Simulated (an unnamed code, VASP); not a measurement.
**ScB in two plane-wave programs**

One calculation is typed for both programs; each brings its own data sets. How far apart do they land? The cell is generated by rule, not measured, and may not be a known phase. The cell is taken from a series of runs on this material, whose earlier steps may have relaxed, scaled, displaced or heated it; both programs get it as it stands.

Program: the unnamed code. Level of theory: plane waves, with VASP 6.6.1 beside it; PBEsol. Results are calculated unless marked as measured.

The structure was built from a prototype and need not be the compound's stable phase.

## (1) Starting point

Symmetry: Pm-3m, No. 221, cubic system. The conventional cell has a = 2.981 Å, b = 2.981 Å, c = 2.981 Å, α = 90.00°, β = 90.00°, γ = 90.00°. Sc has 8 B at 2.58 Å nearest. Nearest to B lie 8 Sc at 2.58 Å. Farther neighbours are not listed.

Structure file:

```xyz
2
Lattice="2.9812 0.0000 0.0000 0.0000 2.9812 0.0000 0.0000 0.0000 2.9812" Properties=species:S:1:pos:R:3 pbc="T T T"
Sc    1.4906    1.4906    1.4906
B     0.0000    0.0000    0.0000
```

## (2) VASP: zone-centre phonons, PBEsol

Second derivatives magnify differences that forces hide, and they need a tight electronic threshold.

Lines of VASP's logs that name or quote its potential files are left out.

The input, INCAR:

```
SYSTEM = ScB
PREC = Accurate
ENCUT = 500
EDIFF = 1E-08
NELM = 120
ISMEAR = 1
SIGMA = 0.15
LREAL = .FALSE.
ALGO = Normal
GGA = PS
NBANDS = 13
LASPH = .TRUE.
LORBIT = 11
LWAVE = .FALSE.
LCHARG = .FALSE.
ISIF = 2
IBRION = 8
GGA_COMPAT = .FALSE.
KPAR = 2
```

The input, POSCAR:

```
ScB
1.0
    2.9811533272      0.0000000000      0.0000000000
    0.0000000000      2.9811533272      0.0000000000
    0.0000000000      0.0000000000      2.9811533272
Sc B
1 1
Direct
    0.5000000000      0.5000000000      0.5000000000
    0.0000000000      0.0000000000      0.0000000000
```

The input, KPOINTS:

```
Automatic mesh
0
Gamma
16 16 16
0 0 0
```

Potentials, in the order of the species: Sc_sv and B (PBE family, release 64).

Launch:

```console
$ mpirun -np 2 vasp_std
```

Numbers of over 12 decimals in the logs are rounded to 6 here.

The program printed:

```text
[banner, memory and clock lines left out]
running    2 mpi-ranks, on    1 nodes
 distrk:  each k-point on    1 cores,    2 groups
 distr:  one band on    1 cores,    1 groups

 POSCAR found type information on POSCAR ScB
 POSCAR found :  2 types and       2 ions
|                                                                             |
|               ----> ADVICE to this user running VASP <----                  |
|                                                                             |
|     You enforced a specific xc type in the INCAR file but a different       |
|     [... a line on the potential file left out ...]
|     I HOPE YOU KNOW WHAT YOU ARE DOING!                                     |
|                                                                             |

 LDA part: xc-table for (Slater+PW92), standard interpolation
 POSCAR, INCAR and KPOINTS ok, starting setup
 FFT: planning ... GRIDC
 FFT: planning ... GRID_SOFT
 FFT: planning ... GRID
 WAVECAR not read
 entering main loop
       N       E                     dE             d eps       ncg     rms          rms(c)
DAV:   1     0.123039176212E+03    0.12304E+03   -0.73871E+03  4338   0.114E+03
DAV:   2    -0.116950472705E+02   -0.13473E+03   -0.13110E+03  4372   0.354E+02
DAV:   3    -0.156052957196E+02   -0.39102E+01   -0.38051E+01  6668   0.719E+01
DAV:   4    -0.156615143172E+02   -0.56219E-01   -0.56133E-01  5193   0.651E+00
DAV:   5    -0.156623840052E+02   -0.86969E-03   -0.86949E-03  5916   0.678E-01    0.987E+00
DAV:   6    -0.137114852560E+02    0.19509E+01   -0.35539E+00  6164   0.279E+01    0.296E+00
DAV:   7    -0.136914455127E+02    0.20040E-01   -0.12251E-01  4953   0.277E+00    0.196E+00
DAV:   8    -0.136743472837E+02    0.17098E-01   -0.37954E-02  4909   0.141E+00    0.510E-01
DAV:   9    -0.136727927899E+02    0.15545E-02   -0.19844E-03  5826   0.350E-01    0.146E-01
DAV:  10    -0.136727083220E+02    0.84468E-04   -0.27835E-04  6290   0.140E-01    0.127E-02
DAV:  11    -0.136727070164E+02    0.13056E-05   -0.13303E-05  6628   0.394E-02    0.857E-03
DAV:  12    -0.136727059151E+02    0.11013E-05   -0.26876E-06  6594   0.104E-02    0.330E-03
DAV:  13    -0.136727058343E+02    0.80786E-07   -0.19460E-07  6495   0.675E-03    0.378E-04
DAV:  14    -0.136727058188E+02    0.15549E-07   -0.46722E-09  2185   0.112E-03    0.106E-04
DAV:  15    -0.136727058204E+02   -0.16314E-08   -0.28601E-09  2170   0.467E-04
   1 F= -.13672706E+02 E0= -.13672937E+02  d E =0.692159E-03
 Linear response reoptimize wavefunctions to high precision
DAV:   1    -0.136727058205E+02   -0.95952E-10   -0.33212E-10  3245   0.272E-04
 Linear response DOF=           2
 Linear response progress:
  Degree of freedom:   1/  2
       N       E                     dE             d eps       ncg     rms          rms(c)
RMM:   1    -0.745293341253E+00   -0.74529E+00   -0.66632E+01 10988   0.205E+02
RMM:   2    -0.738559678956E+00    0.67337E-02   -0.17151E-01 14590   0.559E+00    0.162E-01
RMM:   3    -0.739827099306E+00   -0.12674E-02   -0.26293E-02 16516   0.172E+00    0.503E-02
RMM:   4    -0.738829700983E+00    0.99740E-03   -0.28582E-03 19565   0.597E-01    0.301E-02
RMM:   5    -0.738737759501E+00    0.91941E-04   -0.49165E-04 20804   0.200E-01    0.170E-02
RMM:   6    -0.738896749715E+00   -0.15899E-03   -0.34720E-05 19528   0.612E-02    0.584E-03
RMM:   7    -0.739024875506E+00   -0.12813E-03   -0.64851E-06 19958   0.238E-02    0.458E-04
RMM:   8    -0.739019116899E+00    0.57586E-05   -0.78763E-07 20374   0.782E-03    0.645E-04
RMM:   9    -0.739038484563E+00   -0.19368E-04   -0.16457E-07 19213   0.291E-03    0.951E-05
RMM:  10    -0.739039687693E+00   -0.12031E-05   -0.42448E-08 19680   0.112E-03    0.413E-05
RMM:  11    -0.739042494116E+00   -0.28064E-05   -0.15246E-08 19378   0.490E-04    0.746E-05
RMM:  12    -0.739040483800E+00    0.20103E-05   -0.82724E-09 19288   0.210E-04    0.127E-05
RMM:  13    -0.739040728943E+00   -0.24514E-06   -0.22766E-09 19865   0.911E-05    0.523E-06
RMM:  14    -0.739040735573E+00   -0.66301E-08   -0.21776E-09 19718   0.410E-05    0.555E-06
 first order change of Fermi-energy   0.51686E-03
 force on displaced ion       1 direction 1 :  -3.149   0.000  -0.000
 Linear response progress:
  Degree of freedom:   2/  2
       N       E                     dE             d eps       ncg     rms          rms(c)
RMM:   1    -0.362046214939E-01   -0.36205E-01    0.26812E-03 22534   0.150E+00
RMM:   2    -0.360126130238E-01    0.19201E-03   -0.76122E-04 15249   0.300E-01    0.933E-02
RMM:   3    -0.361857828942E-01   -0.17317E-03   -0.40441E-04 18057   0.129E-01    0.427E-02
RMM:   4    -0.365792094847E-01   -0.39343E-03   -0.13374E-04 17508   0.880E-02    0.851E-03
RMM:   5    -0.366039302686E-01   -0.24721E-04   -0.17055E-05 19261   0.291E-02    0.355E-03
RMM:   6    -0.365732787666E-01    0.30652E-04   -0.60882E-07 18135   0.649E-03    0.104E-03
RMM:   7    -0.365827447609E-01   -0.94660E-05   -0.16255E-07 18477   0.279E-03    0.125E-04
RMM:   8    -0.365820475055E-01    0.69726E-06   -0.95173E-09 19542   0.587E-04    0.579E-05
RMM:   9    -0.365816005833E-01    0.44692E-06   -0.48999E-10 19331   0.166E-04    0.148E-05
RMM:  10    -0.365816444189E-01   -0.43836E-07   -0.60103E-11 19444   0.432E-05    0.193E-06
RMM:  11    -0.365816541445E-01   -0.97256E-08    0.78899E-12 19451   0.108E-05    0.119E-06
 first order change of Fermi-energy  -0.24806E-03
 force on displaced ion       2 direction 1 :  -3.143   0.000  -0.000
 Linear response finished
```

Hardware: 2 MPI ranks of Intel Xeon Platinum 8559C (Emerald Rapids), shared host.

OUTCAR, selected parts (step 2):

```text
ion  position               nearest neighbor table
   1  0.500  0.500  0.500-   2 2.58   2 2.58   2 2.58   2 2.58   2 2.58   2 2.58   2 2.58   2 2.58

  LATTYP: Found a simple cubic cell.
 ALAT       =     2.9811533272

 Subroutine GETGRP returns: Found 48 space group operations
 (whereof 48 operations were pure point group operations)

The static configuration has the point symmetry O_h .

 Found    165 irreducible k-points:

   k-points           NKPTS =    165   k-points in BZ     NKDIM =    165   number of bands    NBANDS=     13

   dimension x,y,z NGX =    24 NGY =   24 NGZ =   24
   dimension x,y,z NGXF=    48 NGYF=   48 NGZF=   48

   ENCUT  =  500.0 eV  36.75 Ry    6.06 a.u.   5.44  5.44  5.44*2*pi/ulx,y,z

   NELECT =      14.0000    total number of electrons

 k-points in reciprocal lattice and weights: Automatic mesh
   0.00000000  0.00000000  0.00000000       0.000
   0.06250000  0.00000000  0.00000000       0.001
   0.12500000  0.00000000  0.00000000       0.001
   0.18750000  0.00000000  0.00000000       0.001
   0.25000000  0.00000000  0.00000000       0.001
   0.31250000  0.00000000  0.00000000       0.001
   0.37500000  0.00000000  0.00000000       0.001
   0.43750000  0.00000000  0.00000000       0.001
   0.50000000  0.00000000  0.00000000       0.001
[...]
0.50000000  0.50000000  0.43750000       0.001
   0.50000000  0.50000000  0.50000000       0.000

 average (electrostatic) potential at core
       1 -44.6803       2 -27.4473

  Total       -0.9081726     -0.9081726     -0.9081726      0.0000000      0.0000000      0.0000000
  in kB      -54.9194327    -54.9194327    -54.9194327      0.0000000      0.0000000      0.0000000
  external PRESSURE =     -54.9194327 kB  Pullay stress =       0.0000000 kB

  energy-cutoff  :      500.00
  volume of cell :       26.49
      direct lattice vectors                 reciprocal lattice vectors
     2.981153327  0.000000000  0.000000000     0.335440647  0.000000000  0.000000000
     0.000000000  2.981153327  0.000000000     0.000000000  0.335440647  0.000000000
     0.000000000  0.000000000  2.981153327     0.000000000  0.000000000  0.335440647

 POSITION                                       TOTAL-FORCE (eV/Angst)
 -----------------------------------------------------------------------------------
      1.49058      1.49058      1.49058         0.000000      0.000000      0.000000
      0.00000      0.00000      0.00000         0.000000      0.000000      0.000000
 -----------------------------------------------------------------------------------
    total drift:                                0.000000     -0.000000     -0.000000

 Eigenvectors and eigenvalues of the dynamical matrix
 ----------------------------------------------------

   1 f  =    9.389455 THz    58.995684 2PiTHz  313.198495 cm-1    38.831647 meV
             X         Y         Z           dx          dy          dz
      1.490577  1.490577  1.490577     0.440659    0.000000    0.000000
      0.000000  0.000000  0.000000    -0.897675    0.000000    0.000000

   2 f  =    9.389455 THz    58.995684 2PiTHz  313.198495 cm-1    38.831647 meV
             X         Y         Z           dx          dy          dz
      1.490577  1.490577  1.490577     0.000000    0.440659    0.000000
      0.000000  0.000000  0.000000    -0.000000   -0.897675    0.000000

   3 f  =    9.389455 THz    58.995684 2PiTHz  313.198495 cm-1    38.831647 meV
             X         Y         Z           dx          dy          dz
      1.490577  1.490577  1.490577     0.000000    0.000000   -0.440659
      0.000000  0.000000  0.000000     0.000000    0.000000    0.897675

   4 f/i=    0.003802 THz     0.023888 2PiTHz    0.126816 cm-1     0.015723 meV
             X         Y         Z           dx          dy          dz
      1.490577  1.490577  1.490577    -0.897675   -0.000000   -0.000000
      0.000000  0.000000  0.000000    -0.440659   -0.000000    0.000000

   5 f/i=    0.003802 THz     0.023888 2PiTHz    0.126816 cm-1     0.015723 meV
             X         Y         Z           dx          dy          dz
      1.490577  1.490577  1.490577     0.000000   -0.897675   -0.000000
      0.000000  0.000000  0.000000    -0.000000   -0.440659    0.000000

   6 f/i=    0.003802 THz     0.023888 2PiTHz    0.126816 cm-1     0.015723 meV
             X         Y         Z           dx          dy          dz
      1.490577  1.490577  1.490577     0.000000    0.000000   -0.897675
      0.000000  0.000000  0.000000     0.000000    0.000000   -0.440659

 ELASTIC MODULI CONTR FROM IONIC RELAXATION (kBar)
 Direction    XX          YY          ZZ          XY          YZ          ZX
 --------------------------------------------------------------------------------
 XX           0.0000      0.0000      0.0000      0.0000      0.0000      0.0000
 YY           0.0000      0.0000      0.0000      0.0000      0.0000      0.0000
 ZZ           0.0000      0.0000      0.0000      0.0000      0.0000      0.0000
 XY           0.0000      0.0000      0.0000      0.0000      0.0000      0.0000
 YZ           0.0000      0.0000      0.0000      0.0000      0.0000      0.0000
 ZX           0.0000      0.0000      0.0000      0.0000      0.0000      0.0000
 --------------------------------------------------------------------------------
```

(Part 1 of 2 ends here.)

[Lines on the potential files, build, host, timing and source positions are cut from VASP's logs without a mark.]

[Logs are printed without paths, hosts, clocks, repeated set-up lines and the standing remarks that a program may print on its own settings, such as how far it seeks lower states.]

[Hosts, paths, dates, database ids (printed as entryN), source tags and the programs' standing remarks are cut or masked in the printed files.]

[VASP runs that did not converge can be left out without a line of their own.]
